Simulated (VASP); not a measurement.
# ZrGe (Fm-3m) in VASP: single point with PBEsol

Aim: the single point of ZrGe with PBEsol.

Program: VASP 6.6.1. These are calculated values, not measurements. Logs are shortened: lines on timing, memory, paths and dates and some standing lists are left out, and cuts for length are marked.

## (1) The cell of the first run

It takes space group Fm-3m (No. 225, cubic). The conventional cell has a = 5.540 Å, b = 5.540 Å, c = 5.540 Å, α = 90.00°, β = 90.00°, γ = 90.00°. Zr (site symmetry m-3m) has 6 Ge at 2.77 Å within 3.7 Å. Ge (site symmetry m-3m) has 6 Zr at 2.77 Å within 3.7 Å.

## (2) Single point, PBEsol

Contents of INCAR:

```
PREC = Accurate
ENCUT = 520
EDIFF = 1E-6
ISMEAR = 0
SIGMA = 0.05
LREAL = False
LASPH = True
NELM = 80
ALGO = Normal
ISIF = 2
LWAVE = False
LCHARG = False
GGA = PS
NBANDS = 20
```

Contents of KPOINTS:

```
regular mesh
0
Gamma
  6 6 6
```

Contents of POSCAR:

```
ZrGe
1.0
    0.0000000000      2.7700000000      2.7700000000
    2.7700000000      0.0000000000      2.7700000000
    2.7700000000      2.7700000000      0.0000000000
Zr Ge
1 1
Direct
    0.0000000000      0.0000000000      0.0000000000
    0.5000000000      0.5000000000      0.5000000000
```

Potentials or basis: VASP PAW PBE potentials, release 64 (Zr_sv, Ge_d).

The run is started by

```bash
$ cat potpaw_PBE.64/Zr_sv/POTCAR potpaw_PBE.64/Ge_d/POTCAR > POTCAR
$ mpirun -np 1 vasp_std > vasp.out
```

OUTCAR:

```text
PREC = Accurate
   ENCUT = 520
   EDIFF = 1E-6
   ISMEAR = 0
   LREAL = False
   LASPH = True
   NELM = 80
   ISIF = 2
   GGA = PS

 ion  position               nearest neighbor table
   1  0.000  0.000  0.000-   2 2.77   2 2.77   2 2.77   2 2.77   2 2.77   2 2.77
   2  0.500  0.500  0.500-   1 2.77   1 2.77   1 2.77   1 2.77   1 2.77   1 2.77

  LATTYP: Found a face centered cubic cell.
 ALAT       =     5.5400000000

  Lattice vectors:

 A1 = (   0.0000000000,   2.7700000000,   2.7700000000)
 A2 = (   2.7700000000,   0.0000000000,   2.7700000000)
 A3 = (   2.7700000000,   2.7700000000,   0.0000000000)

Analysis of symmetry for initial positions (statically):
=====================================================================
 Subroutine PRICEL returns:
 Original cell was already a primitive cell.

 Routine SETGRP: Setting up the symmetry group for a
 face centered cubic supercell.

 Subroutine GETGRP returns: Found 48 space group operations
 (whereof 48 operations were pure point group operations)
 out of a pool of 48 trial point group operations.

The static configuration has the point symmetry O_h .

Analysis of symmetry for dynamics (positions and initial velocities):
=====================================================================
 Subroutine PRICEL returns:
 Original cell was already a primitive cell.

 Routine SETGRP: Setting up the symmetry group for a
 face centered cubic supercell.

 Subroutine GETGRP returns: Found 48 space group operations
 (whereof 48 operations were pure point group operations)
 out of a pool of 48 trial point group operations.

The dynamic configuration has the point symmetry O_h .

 Subroutine INISYM returns: Found 48 space group operations
 (whereof 48 operations are pure point group operations),
 and found     1 'primitive' translations

----------------------------------------------------------------------------------------

                                     Primitive cell

  volume of cell :      42.5079

  direct lattice vectors                    reciprocal lattice vectors
     0.000000000  2.770000000  2.770000000    -0.180505415  0.180505415  0.180505415
     2.770000000  0.000000000  2.770000000     0.180505415 -0.180505415  0.180505415
     2.770000000  2.770000000  0.000000000     0.180505415  0.180505415 -0.180505415

  length of vectors
     3.917371568  3.917371568  3.917371568     0.312644550  0.312644550  0.312644550

  position of ions in fractional coordinates (direct lattice)
     0.000000000  0.000000000  0.000000000
[... 68 lines left out ...]
   NELM   =     80;   NELMIN=  2; NELMDL= -5     # of ELM steps
   EDIFF  = 0.1E-05   stopping-criterion for ELM
   LREAL  =      F    real-space projection
   EDIFFG = 0.1E-04   stopping-criterion for IOM
   NSW    =      0    number of steps for IOM
   IBRION =     -1    ionic relax: 0-MD 1-quasi-New 2-CG
   NFREE  =      0    steps in history (QN), initial steepest desc. (CG)
   ISIF   =      2    stress and relaxation
   ISYM   =      2    0-nonsym 1-usesym 2-fastsym
   POTIM  = 0.5000    time-step for ionic-motion
   TEBEG  =    0.0;   TEEND  =   0.0 temperature during run
   PSTRESS=    0.0 pullay stress
   NELECT =      26.0000    total number of electrons
   NUPDOWN=      -1.0000    fix difference up-down
   EMIN   =  10.00;   EMAX   =-10.00  energy-range for DOS
   EFERMI =   0.00;   METHOD = LEGACY
   ISMEAR =     0;   SIGMA  =   0.05  broadening in eV -4-tet -1-fermi 0-gaus
   EFERMI_NEDOS =   21; number of points for ismear=-14 and -15
   IALGO  =     38    algorithm
   IMIX   =      4    mixing-type and parameters
     AMIX     =   0.40;   BMIX     =  1.00
     AMIX_MAG =   1.60;   BMIX_MAG =  1.00
  volume/ion in A,a.u.               =      21.25       143.43
  Fermi-wavevector in a.u.,A,eV,Ry     =   1.389663  2.626082 26.275073  1.931163
  Thomas-Fermi vector in A             =   2.513672
   LORBIT       =      0    0 simple, 1 ext, 2 COOP (PROOUT), +10 PAW based schemes
   GGA     = PS    functional components
   LHFCALC =     F    Hartree Fock is set to
   AEXX    =    0.0000 exact exchange contribution
   IVDW    =     0    specifies the selected vdW correction
   LEPSILON=     F    determine dielectric tensor
   LRPA    =     F    only Hartree local field effects (RPA)
 non-spin polarized calculation
 Gauss-broadening in eV      SIGMA  =   0.05
  energy-cutoff  :      520.00
  volume of cell :       42.51
 maximum number of plane-waves:      1167
 NGX is ok and might be reduce to    30
   NGX = 15   NGY = 15   NGZ = 15

 number of electron      25.9999995 magnetization

 Free energy of the ion-electron system (eV)
  ---------------------------------------------------
  ext. energy  EPLUGINS =         0.00000000
  ---------------------------------------------------
  free energy    TOTEN  =       -15.55722364 eV

  energy without entropy =      -15.55508701  energy(sigma->0) =      -15.55615533

 E-fermi :   7.3737     XC(G=0): -11.1757

 val. band max:        7.3662770909   @ k =   0.3333   0.3333   0.0000
 cond. band min:       7.6685908269   @ k =   0.0000   0.0000   0.0000
 fundamental gap:      0.3023137360
 Fermi energy:         7.3737450445

 k-point     1 :       0.0000    0.0000    0.0000
  band No.  band energies     occupation
      1     -41.6014      2.00000
      2     -19.5976      2.00000
      3     -19.5976      2.00000
      4     -19.5976      2.00000
      5     -16.2675      2.00000
      6     -16.2675      2.00000
[... 357 lines left out ...]
     19      15.4600      0.00000
     20      17.8442      0.00000

------------------------ aborting loop because EDIFF is reached ----------------------------------------

  FORCE on cell =-STRESS in cart. coord.  units (eV):
  Direction    XX          YY          ZZ          XY          YZ          ZX
  --------------------------------------------------------------------------------------
  -------------------------------------------------------------------------------------
  Total       -1.9169958     -1.9169958     -1.9169958      0.0000000      0.0000000      0.0000000
  in kB      -72.2540922    -72.2540922    -72.2540922      0.0000000      0.0000000      0.0000000
  external PRESSURE =     -72.2540922 kB  Pullay stress =       0.0000000 kB

 VOLUME and BASIS-vectors are now :
 -----------------------------------------------------------------------------
  energy-cutoff  :      520.00
  volume of cell :       42.51
      direct lattice vectors                 reciprocal lattice vectors
     0.000000000  2.770000000  2.770000000    -0.180505415  0.180505415  0.180505415
     2.770000000  0.000000000  2.770000000     0.180505415 -0.180505415  0.180505415
     2.770000000  2.770000000  0.000000000     0.180505415  0.180505415 -0.180505415

 POSITION                                       TOTAL-FORCE (eV/Angst)
 -----------------------------------------------------------------------------------
      0.00000      0.00000      0.00000        -0.000000      0.000000     -0.000000
      2.77000      2.77000      2.77000         0.000000     -0.000000      0.000000
 -----------------------------------------------------------------------------------
    total drift:                                0.000000      0.000000      0.000000

  FREE ENERGIE OF THE ION-ELECTRON SYSTEM (eV)
  ---------------------------------------------------
  free  energy   TOTEN  =       -15.5572236449 eV

  energy  without entropy=      -15.5550870071  energy(sigma->0) =      -15.55615533
```

OSZICAR:

```text
N       E                     dE             d eps       ncg     rms          rms(c)
DAV:   1     0.230074533746E+03    0.23007E+03   -0.13481E+04   768   0.284E+03
DAV:   2     0.902456832036E+01   -0.22105E+03   -0.21423E+03   664   0.635E+02
DAV:   3    -0.155596723342E+02   -0.24584E+02   -0.24298E+02   716   0.133E+02
DAV:   4    -0.167976466886E+02   -0.12380E+01   -0.12323E+01  1076   0.270E+01
DAV:   5    -0.168110961083E+02   -0.13449E-01   -0.13448E-01   744   0.249E+00    0.124E+01
DAV:   6    -0.156025934812E+02    0.12085E+01   -0.26899E+00  1048   0.319E+01    0.395E+00
DAV:   7    -0.155614917476E+02    0.41102E-01   -0.29151E-01   836   0.497E+00    0.154E+00
DAV:   8    -0.155576142420E+02    0.38775E-02   -0.25941E-02   816   0.232E+00    0.265E-01
DAV:   9    -0.155572388132E+02    0.37543E-03   -0.31640E-03   888   0.825E-01    0.819E-02
DAV:  10    -0.155572250576E+02    0.13756E-04   -0.34657E-04   720   0.203E-01    0.170E-02
DAV:  11    -0.155572245146E+02    0.54298E-06   -0.24635E-05   864   0.562E-02    0.906E-03
DAV:  12    -0.155572236449E+02    0.86970E-06   -0.71562E-07   468   0.823E-03
   1 F= -.15557224E+02 E0= -.15556155E+02  d E =-.213664E-02
```

Run time: 8.2 s. Hardware: 1 thread of AMD EPYC 9R45 (Zen 5), shared host; peak memory 0.14 GiB.

Results:

- Free energy: -15.5572 eV
- Pressure: -7.2 GPa
- Band gap on the k mesh: zero (bands 13 and 14 overlap by 0.37 eV)

Caveat: the cell stands under tension; the PAW data sets were made with another functional, which shifts forces and pressure a little.
